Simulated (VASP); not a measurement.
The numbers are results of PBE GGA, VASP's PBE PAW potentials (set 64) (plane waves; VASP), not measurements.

VASP ran on this input.

INCAR:
```
SYSTEM = PbI2
PREC = Accurate; ENCUT = 480; LREAL = F
LASPH = T
EDIFF = 1E-7; NELM = 100; ALGO = Normal
LMAXMIX = 4
ISMEAR = 0; SIGMA = 0.05
GGA = PE
ISIF = 2
LWAVE = F; LCHARG = F
```

KPOINTS:
```
Automatic mesh
0
Gamma
6 6 4
0 0 0
```

File POSCAR:
```
PbI2
4.6784410
  0.5000000342  -0.8660254995   0.0000000000
  0.5000000342   0.8660254995   0.0000000000
  0.0000000000   0.0000000000   1.6396138016
Pb I
1 2
direct
  0.0000000000   0.0000000000   0.0000000000
  0.3333330000   0.6666670000   0.2424428455
  0.6666670000   0.3333330000   0.7575571545
```

POTCAR, in this order: Pb_d I (PBE.64 set). Program: vasp_std.

Without a dispersion term in the relaxation, distances and binding between the weakly bound layers, chains or molecules are unreliable, and so is what depends on them.

Q: What does the run give for the energy per atom (σ→0)?

A: 
```yaml
energy per atom (σ→0): -2.874 eV/atom
```

### OSZICAR
```
...
DAV:   8    -0.862094049896E+01   -0.31233E-02   -0.27350E-02   908   0.157E+00    0.219E-01
DAV:   9    -0.862086893312E+01    0.71566E-04   -0.43640E-03   938   0.528E-01    0.946E-02
DAV:  10    -0.862103196739E+01   -0.16303E-03   -0.51218E-04   936   0.183E-01    0.336E-02
DAV:  11    -0.862106398908E+01   -0.32022E-04   -0.74842E-05   948   0.518E-02    0.140E-02
DAV:  12    -0.862106399545E+01   -0.63633E-08   -0.15750E-05  1030   0.236E-02    0.564E-03
DAV:  13    -0.862106421943E+01   -0.22398E-06   -0.15032E-06   950   0.676E-03    0.345E-03
DAV:  14    -0.862106418728E+01    0.32147E-07   -0.38081E-07   796   0.400E-03
   1 F= -.86210642E+01 E0= -.86210642E+01  d E =-.107797E-16
```

The compound is PbI2 in the 1T layered structure. It was relaxed first, which changed the volume by +16 %.
